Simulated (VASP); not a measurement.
Level of theory: PBE GGA, VASP's PBE PAW potentials (set 64) (plane waves; VASP 6.6.1).

Gaps are without spin-orbit coupling.

The volume per atom is 29.51 Å³/atom and the band gap (over mesh and band path) is 2.19 eV. The smallest direct gap (over mesh and band path) is 2.19 eV and the Hill bulk modulus is 227 kbar. The Hill shear modulus is 8.2 GPa.

Problem. Which relaxed crystal gives these values?
A. TlCl, Pm-3m (221)
B. RuSi, P2_13 (198)
C. RuS2, Pa-3 (205)
D. BN, P6_3/mmc (194)

Solution. A, TlCl, Pm-3m (221)
